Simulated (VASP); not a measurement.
# Which face does Ca expose?

Which face of Ca is cheapest, and which holds its electrons hardest?

Main program and level: VASP 6.6.1; PBE; plane waves and PAW (Ca_pv).

Most raw output is cut from this account.

## 1. Set-up

The structure is cubic, space group Fm-3m (No. 225). Conventional cell: a = 5.580 Å, b = 5.580 Å, c = 5.580 Å, α = 90.00°, β = 90.00°, γ = 90.00°. Ca has 12 Ca at 3.95 Å nearest.

## 2. The bulk reference, job relaxation, k-mesh 12×12×12

The bulk crystal is relaxed first, so that the slabs are cut at this functional's lattice.

The input, INCAR:

```
SYSTEM = Ca
PREC = Accurate
ENCUT = 420
EDIFF = 1E-06
NELM = 120
ISMEAR = 1
SIGMA = 0.15
LREAL = .FALSE.
ALGO = Normal
GGA = PE
NBANDS = 10
LORBIT = 11
LWAVE = .FALSE.
LCHARG = .FALSE.
KPAR = 4
LASPH = .TRUE.
IBRION = 2
NSW = 30
ISIF = 3
EDIFFG = -0.01
POTIM = 0.4
```

The input, POSCAR:

```
Ca
1.0
    0.0000000000      2.7900000000      2.7900000000
    2.7900000000      0.0000000000      2.7900000000
    2.7900000000      2.7900000000      0.0000000000
Ca
1
Direct
    0.0000000000      0.0000000000      0.0000000000
```

The input, KPOINTS:

```
Automatic mesh
0
Gamma
12 12 12
0 0 0
```

PAW data sets: Ca_pv (PBE family, release 64).

Run with:

```console
> mpirun -np 4 vasp_std
```

Run time: 13 s. Hardware: 4 MPI ranks of Intel Xeon 6975P-C (Granite Rapids), shared host; peak memory 0.67 GiB.

The run keeps the 48 symmetry operations of its start, so it cannot find a distortion of lower symmetry.

The steps of the relaxation:

| step | energy less that of the first step (eV) | largest force (eV/Å) | pressure (GPa) | volume (Å³) |
| --- | --- | --- | --- | --- |
| 1 | 0.0000 | 0.0000 | -0.50 | 43.44 |
| 2 | -0.0016 | 0.0000 | -0.25 | 42.76 |
| 3 | -0.0021 | 0.0000 | 0.00 | 42.14 |

| conventional cell, symmetrised | before | after | change |
| --- | --- | --- | --- |
| a (Å) | 5.580 | 5.524 | -1.0 % |
| b (Å) | 5.580 | 5.524 | -1.0 % |
| c (Å) | 5.580 | 5.524 | -1.0 % |
| volume (Å³/atom) | 43.44 | 42.14 | -3.0 % |

The relaxed structure:

```xyz
1
Lattice="0.0000 2.7619 2.7619 2.7619 0.0000 2.7619 2.7619 2.7619 0.0000" Properties=species:S:1:pos:R:3 pbc="T T T"
Ca    0.0000    0.0000    0.0000
```

This step gave:

| Property | Result |
| --- | --- |
| electronic cycles | 21 |
| electrons | 8 |
| free energy (TOTEN) | -1.919 eV |
| energy at zero smearing | -1.918 eV |
| Fermi energy | 2.204 eV |
| metallic | yes |

The run ended after 3 ionic steps, 0.002 eV below its first step, once forces and stress met EDIFFG = -0.01.

Energy at zero smearing: -1.91829 eV.

## 3. The bulk reference, job self-consistent run, k-mesh 15×15×15

The input, INCAR:

```
SYSTEM = Ca
PREC = Normal
ENCUT = 320
EDIFF = 1E-06
NELM = 120
ISMEAR = 1
SIGMA = 0.15
LREAL = .FALSE.
ALGO = Fast
GGA = PE
NBANDS = 10
LORBIT = 11
LWAVE = .FALSE.
LCHARG = .FALSE.
KPAR = 4
LASPH = .TRUE.
```

The input, POSCAR:

```
Ca
1.0
    0.0000000000      2.7619483973      2.7619483973
    2.7619483973      0.0000000000      2.7619483973
    2.7619483973      2.7619483973      0.0000000000
Ca
1
Direct
    0.0000000000      0.0000000000      0.0000000000
```

The input, KPOINTS:

```
Automatic mesh
0
Gamma
15 15 15
0 0 0
```

Run with:

```console
> mpirun -np 4 vasp_std
```

Run time: 4.6 s. Hardware: 4 MPI ranks; peak memory 0.5 GiB; 14 s of CPU time.

Numbers from this step:

```
electronic cycles       : 12
free energy (TOTEN)     : -1.920 eV
energy at zero smearing : -1.920 eV
```

Energy at zero smearing: -1.91999 eV.

The run ends at a pressure of 0.00 GPa.

## 4. Surface relaxation, 7 atoms, face Ca(111)

System of this step: Ca(111). The cell holds 7 atoms: 7 Ca. Its edges and angles: a = 3.906 Å, b = 3.906 Å, c = 34.135 Å, α = 90.0°, β = 90.0°, γ = 60.0°. It derives from Ca. 7 layers of fcc Ca, cut at this functional's lattice. Vacuum lies along c.

All atoms relax at the fixed cell.

The input, INCAR:

```
SYSTEM = Ca
PREC = Normal
ENCUT = 320
EDIFF = 1E-05
NELM = 120
ISMEAR = 1
SIGMA = 0.15
LREAL = .FALSE.
ALGO = Fast
GGA = PE
NBANDS = 35
LORBIT = 11
LWAVE = .FALSE.
LCHARG = .FALSE.
KPAR = 4
LASPH = .TRUE.
IBRION = 2
NSW = 40
ISIF = 2
EDIFFG = -0.03
POTIM = 0.4
MAXMIX = 40
```

The input, POSCAR:

```
Ca
1.0
    3.9059848820      0.0000000000      0.0000000000
    1.9529924410      3.3826821346      0.0000000000
    0.0000000000      0.0000000000     34.1353398080
Ca
7
Direct
    0.0000000000      0.0000000000      0.2197136500
    0.3333333300      0.3333333300      0.3131424300
    0.6666666700      0.6666666700      0.4065712200
    0.0000000000      0.0000000000      0.5000000000
    0.3333333300      0.3333333300      0.5934287800
    0.6666666700      0.6666666700      0.6868575700
    0.0000000000      0.0000000000      0.7802863500
```

The input, KPOINTS:

```
Automatic mesh
0
Gamma
9 9 1
0 0 0
```

Run with:

```console
> mpirun -np 4 vasp_std
```

The job ended after 51 s (4 MPI ranks; peak memory 1 GiB).

The run keeps the 12 symmetry operations of its start, so it cannot find a distortion of lower symmetry.

Relaxation path:

| step | energy less that of the first step (eV) | largest force (eV/Å) |
| --- | --- | --- |
| 1 | 0.0000 | 0.0620 |
| 2 | -0.0005 | 0.0532 |
| 3 | -0.0018 | 0.0423 |
| 4 | -0.0034 | 0.0182 |

The atoms that moved most (Å):

| atom | dx | dy | dz | length |
| --- | --- | --- | --- | --- |
| Ca7 | 0.000 | 0.000 | -0.024 | 0.024 |
| Ca1 | 0.000 | 0.000 | 0.024 | 0.024 |
| Ca2 | 0.000 | 0.000 | -0.021 | 0.021 |
| Ca6 | 0.000 | 0.000 | 0.021 | 0.021 |
| Ca5 | 0.000 | 0.000 | 0.006 | 0.006 |
| Ca3 | 0.000 | 0.000 | -0.006 | 0.006 |

Final coordinates:

```xyz
7
Lattice="3.9060 0.0000 0.0000 1.9530 3.3827 0.0000 0.0000 0.0000 34.1353" Properties=species:S:1:pos:R:3
Ca    0.0000    0.0000    7.5239
Ca    1.9530    1.1276   10.6686
Ca    3.9060    2.2551   13.8725
Ca    0.0000    0.0000   17.0677
Ca    1.9530    1.1276   20.2629
Ca    3.9060    2.2551   23.4668
Ca    0.0000    0.0000   26.6114
```

Numbers from this step:

* electronic cycles: 38
* electrons: 56
* free energy (TOTEN): -12.66 eV
* energy at zero smearing: -12.66 eV
* Fermi energy: 0.5224 eV

The run ended after 4 ionic steps, 0.003 eV below its first step, once the forces on the free atoms met EDIFFG = -0.03.

## 5. Vacuum level and density of states, 7 atoms, face Ca(111)

A static run writes the electrostatic potential without exchange and correlation (LVHAR), which is flat in the vacuum and gives the level to count from. The dipole correction cancels the field that unlike faces would set up across the vacuum.

The input, INCAR:

```
SYSTEM = Ca
PREC = Normal
ENCUT = 320
EDIFF = 1E-06
NELM = 120
ISMEAR = 1
SIGMA = 0.15
LREAL = .FALSE.
ALGO = Fast
GGA = PE
NBANDS = 35
LORBIT = 11
LWAVE = .FALSE.
LCHARG = .TRUE.
KPAR = 4
LASPH = .TRUE.
IDIPOL = 3
LDIPOL = .TRUE.
DIPOL = 0.5 0.5 0.5
LVHAR = .TRUE.
LVACPOTAV = .TRUE.
NEDOS = 1500
```

The input, POSCAR:

```
Ca
1.0
    3.9059848820      0.0000000000      0.0000000000
    1.9529924410      3.3826821346      0.0000000000
    0.0000000000      0.0000000000     34.1353398080
Ca
7
Direct
    0.0000000000      0.0000000000      0.2204143966
    0.3333333300      0.3333333300      0.3125371670
    0.6666666700      0.6666666700      0.4063957970
    0.0000000000      0.0000000000      0.5000000000
    0.3333333300      0.3333333300      0.5936042030
    0.6666666700      0.6666666700      0.6874628330
    0.0000000000      0.0000000000      0.7795856034
```

KPOINTS is that of step 4.

Run with:

```console
> mpirun -np 4 vasp_std
```

Run time: 35 s. Hardware: 4 MPI ranks; peak memory 0.96 GiB; 2 min of CPU time.

This step gave:

```yaml
electronic_cycles: 24
fermi_energy: 0.5217 eV
dipole_moment: 0, 0, 0 e·Å
vacuum_levels: 3.48, 3.48 eV
work_functions_of_the_upper_and_lower_face: 2.958, 2.958 eV
```

The planar average of the electrostatic potential oscillates, so the rows of the table below give means over windows of 3.19 Å about each position, cut where the curve ends. Its maxima inside the range that stand out by 2 % of the span (Å: eV): 9.1: 1.52, 12.3: 1.67, 15.5: 1.68, 18.7: 1.68, 21.8: 1.67, 25.0: 1.52. Its minima: 7.5: -7.32, 10.7: -7.15, 13.9: -7.18, 17.1: -7.19, 20.3: -7.18, 23.4: -7.15, 26.6: -7.32.

Zero at the Fermi level. The planar average of the electrostatic potential by height; means over each step:

height (Å), planar average of the electrostatic potential (eV) and a bar from the least value:
```
     1.59       2.96 ##############################
     4.79       2.40 ###########################
     7.98      -2.45 
    11.17      -2.20 #
    14.36      -2.21 #
    17.55      -2.21 #
    20.73      -2.20 #
    23.93      -2.25 #
    27.12      -2.36 #
    30.31       2.86 #############################
    33.50       2.96 ##############################
```

Density of states in the PAW spheres, an atom over height of the layer and energy from the Fermi level.

Ten even steps from '0' (0.00 states/eV) to '9' (0.79 states/eV), each cell a mean:
```
8999998
7666667
3333333
4444444
2222222
2222222
1121211
1111111
1111111
0100010
0000000
0000000
0000000
0000000
0000000
0000000
0000000
0000000
0000000
0000000
0000000
0000000
```
Columns: height of the layer (Å) from 7.5 to 26.6; rows upwards: energy from the Fermi level (eV) from -7.9 to 0.5.

Valence density in the ca plane at fractional y = 0.000, with atoms of Ca within 0.2 Å of it. It is the smooth field of the valence electrons, not physical close to the nuclei.

Ten steps, logarithmic in the rise over the least value, from '0' (0.0 e/Å³) to '9' (4.4 e/Å³), each cell a mean:
```
13799863111111111111111111126899731000000000
12577642111111111111111111124677521000000000
11233321111111111111111111112333211000000000
11111111111222211111222211111121110000000000
11111111111222211111222211111111111000000000
11111111111222211111222211111111111000000000
11122211111122211111122111111222110000000000
12355532111111111111111111113455311000000000
13688852111111111111111111125788631000000000
14799963111111111111111111136999741000000000
```
Columns run along c (16.0 Å, from fractional 0.46 to 0.93 of the cell), rows up along a (3.9 Å). Atoms in or near the plane, at fractional coordinates: Ca at (0.50, 0.00), Ca at (0.78, 0.00).

The map of layer states is cut here 0.5 eV above the Fermi level, so it leaves out the states above that.

The vacuum level lies 2.96 eV above the Fermi level at the upper face; both faces agree, as the slab has next to no dipole.

The program found no field-free point at its default tolerance, but its printed level agrees with the flat part of the planar average.

On this mesh the fine structure of the density of states is sampling noise, and high empty states may be cut by the number of bands.

## 6. Surface relaxation, 7 atoms, face Ca(100)

The input, INCAR:

```
SYSTEM = Ca
PREC = Normal
ENCUT = 320
EDIFF = 1E-05
NELM = 120
ISMEAR = 1
SIGMA = 0.15
LREAL = .FALSE.
ALGO = Fast
GGA = PE
NBANDS = 35
LORBIT = 11
LWAVE = .FALSE.
LCHARG = .FALSE.
KPAR = 4
LASPH = .TRUE.
IBRION = 2
NSW = 40
ISIF = 2
EDIFFG = -0.03
POTIM = 0.4
MAXMIX = 40
```

The input, POSCAR:

```
Ca
1.0
    3.9059848820      0.0000000000      0.0000000000
    0.0000000000      3.9059848820      0.0000000000
    0.0000000000      0.0000000000     31.5716903838
Ca
7
Direct
    0.0000000000      0.0000000000      0.2375545900
    0.5000000000      0.5000000000      0.3250363900
    0.0000000000      0.0000000000      0.4125182000
    0.5000000000      0.5000000000      0.5000000000
    0.0000000000      0.0000000000      0.5874818000
    0.5000000000      0.5000000000      0.6749636100
    0.0000000000      0.0000000000      0.7624454100
```

The input, KPOINTS:

```
Automatic mesh
0
Gamma
8 8 1
0 0 0
```

Run with:

```console
> mpirun -np 4 vasp_std
```

Wall time 63 s (4 MPI ranks); peak memory 1 GiB; 3.6 min of CPU time.

The run keeps the 16 symmetry operations of its start, so it cannot find a distortion of lower symmetry.

The steps of the relaxation:

| step | energy less that of the first step (eV) | largest force (eV/Å) |
| --- | --- | --- |
| 1 | 0.0000 | 0.0802 |
| 2 | -0.0009 | 0.0707 |
| 3 | -0.0029 | 0.0489 |
| 4 | -0.0046 | 0.0275 |

The atoms that moved most (Å):

| atom | dx | dy | dz | length |
| --- | --- | --- | --- | --- |
| Ca1 | 0.000 | 0.000 | 0.031 | 0.031 |
| Ca7 | 0.000 | 0.000 | -0.031 | 0.031 |
| Ca2 | 0.000 | 0.000 | -0.027 | 0.027 |
| Ca6 | 0.000 | 0.000 | 0.027 | 0.027 |

Final coordinates:

```xyz
7
Lattice="3.9060 0.0000 0.0000 0.0000 3.9060 0.0000 0.0000 0.0000 31.5717" Properties=species:S:1:pos:R:3
Ca    0.0000    0.0000    7.5309
Ca    1.9530    1.9530   10.2350
Ca    0.0000    0.0000   13.0244
Ca    1.9530    1.9530   15.7858
Ca    0.0000    0.0000   18.5473
Ca    1.9530    1.9530   21.3367
Ca    0.0000    0.0000   24.0407
```

Numbers from this step:

```
electronic cycles       : 40
free energy (TOTEN)     : -12.57 eV
energy at zero smearing : -12.56 eV
Fermi energy            : 0.3553 eV
```

The run ended after 4 ionic steps, 0.005 eV below its first step, once the forces on the free atoms met EDIFFG = -0.03.

## 7. Vacuum level and density of states, 7 atoms, face Ca(100)

The input, INCAR:

```
SYSTEM = Ca
PREC = Normal
ENCUT = 320
EDIFF = 1E-06
NELM = 120
ISMEAR = 1
SIGMA = 0.15
LREAL = .FALSE.
ALGO = Fast
GGA = PE
NBANDS = 35
LORBIT = 11
LWAVE = .FALSE.
LCHARG = .TRUE.
KPAR = 4
LASPH = .TRUE.
IDIPOL = 3
LDIPOL = .TRUE.
DIPOL = 0.5 0.5 0.5
LVHAR = .TRUE.
LVACPOTAV = .TRUE.
NEDOS = 1500
```

The input, POSCAR:

```
Ca
1.0
    3.9059848820      0.0000000000      0.0000000000
    0.0000000000      3.9059848820      0.0000000000
    0.0000000000      0.0000000000     31.5716903838
Ca
7
Direct
    0.0000000000      0.0000000000      0.2385347673
    0.5000000000      0.5000000000      0.3241835317
    0.0000000000      0.0000000000      0.4125334141
    0.5000000000      0.5000000000      0.5000000000
    0.0000000000      0.0000000000      0.5874665859
    0.5000000000      0.5000000000      0.6758164683
    0.0000000000      0.0000000000      0.7614652327
```

KPOINTS is that of step 6.

Run with:

```console
> mpirun -np 4 vasp_std
```

Elapsed: 31 s, on 4 MPI ranks; peak memory 0.99 GiB.

Numbers from this step:

```
electronic cycles                          : 25
Fermi energy                               : 0.3585 eV
vacuum levels                              : 3.136, 3.136 eV
work functions of the upper and lower face : 2.778, 2.778 eV
```

The planar average of the electrostatic potential oscillates, so the rows of the table below give means over windows of 2.71 Å about each position, cut where the curve ends. Its maxima inside the range that stand out by 2 % of the span (Å: eV): 8.9: 0.585, 11.6: 0.713, 14.4: 0.669, 17.1: 0.669, 20.0: 0.713, 22.7: 0.585. Its minima: 7.6: -5.89, 10.3: -5.52, 13.1: -5.53, 15.8: -5.59, 18.5: -5.53, 21.3: -5.52, 24.0: -5.89.

Zero at the Fermi level. Table of planar average of the electrostatic potential by height; means over each step:

| height (Å) | planar average of the electrostatic potential (eV) |
| --- | --- |
| 1.35 | 2.78 |
| 4.06 | 2.68 |
| 6.77 | -1.83 |
| 9.48 | -2.26 |
| 12.19 | -2.13 |
| 14.90 | -2.18 |
| 17.61 | -2.16 |
| 20.32 | -2.08 |
| 23.03 | -2.38 |
| 25.74 | 0.808 |
| 28.45 | 2.76 |
| 31.16 | 2.78 |

Density of states in the PAW spheres, an atom over height of the layer and energy from the Fermi level.

Values in states/eV, 22 rows by 7 columns, each cell a mean:
```
0.80 0.72 0.68 0.69 0.68 0.72 0.80
0.47 0.46 0.46 0.47 0.46 0.46 0.47
0.31 0.38 0.38 0.37 0.38 0.38 0.31
0.32 0.30 0.29 0.29 0.29 0.30 0.32
0.24 0.27 0.26 0.26 0.26 0.27 0.24
0.14 0.14 0.14 0.15 0.14 0.14 0.14
0.16 0.14 0.15 0.15 0.15 0.14 0.16
0.12 0.13 0.14 0.13 0.14 0.13 0.12
0.08 0.09 0.07 0.07 0.07 0.09 0.08
0.07 0.09 0.08 0.10 0.08 0.09 0.07
0.03 0.06 0.05 0.04 0.05 0.06 0.03
0.01 0.02 0.02 0.02 0.02 0.02 0.01
0.00 0.00 0.00 0.00 0.00 0.00 0.00
0.00 0.00 0.00 0.00 0.00 0.00 0.00
0.00 0.00 0.00 0.00 0.00 0.00 0.00
0.00 0.00 0.00 0.00 0.00 0.00 0.00
0.00 0.00 0.00 0.00 0.00 0.00 0.00
0.00 0.00 0.00 0.00 0.00 0.00 0.00
0.00 0.00 0.00 0.00 0.00 0.00 0.00
0.00 0.00 0.00 0.00 0.00 0.00 0.00
0.00 0.00 0.00 0.00 0.00 0.00 0.00
0.00 0.00 0.00 0.00 0.00 0.00 0.00
```
Columns: height of the layer (Å) from 7.5 to 24; rows upwards: energy from the Fermi level (eV) from -7.9 to 0.5.

Valence density in the ca plane at fractional y = 0.000, with atoms of Ca within 0.2 Å of it. It is the smooth field of the valence electrons, not physical close to the nuclei.

Ten steps, logarithmic in the rise over the least value, from '0' (0.0 e/Å³) to '9' (4.4 e/Å³), each cell a mean:
```
98631111111136899731111111126899731000000000
76421111111124677421111111124677521000000000
33211111111112333211111111112333210000000000
11111111111111111111111111111111110000000000
11111111111111111111111111111111110000000000
11111111111111111111111111111111110000000000
22111111111111222111111111111222110000000000
54311111111123555321111111123455310000000000
87521111111125888631111111125788631000000000
99731111111137999742111111136999741000000000
```
Columns run along c (16.0 Å, from fractional 0.41 to 0.92 of the cell), rows up along a (3.9 Å). Atoms in or near the plane, at fractional coordinates: Ca at (0.59, 0.00), Ca at (0.76, 0.00).

The map of layer states is cut here 0.5 eV above the Fermi level, so it leaves out the states above that.

The vacuum level lies 2.78 eV above the Fermi level at the upper face; both faces agree, as the slab has next to no dipole.

The program found no field-free point at its default tolerance, but its printed level agrees with the flat part of the planar average.

On this mesh the fine structure of the density of states is sampling noise, and high empty states may be cut by the number of bands.

(Part 1 of 2 ends here.)

[Lines on the potential files, build, host, timing and source positions are cut from VASP's logs without a mark.]

[Logs are printed without paths, hosts, clocks, repeated set-up lines and the standing remarks that a program may print on its own settings, such as how far it seeks lower states.]

[Hosts, paths, dates, database ids (printed as entryN), source tags and the programs' standing remarks are cut or masked in the printed files.]

[Runs that stopped without an error message from VASP are left out.]

[In band tables of VASP the shares of atoms and orbitals are scaled to a sum of 1 inside the atoms' spheres.]
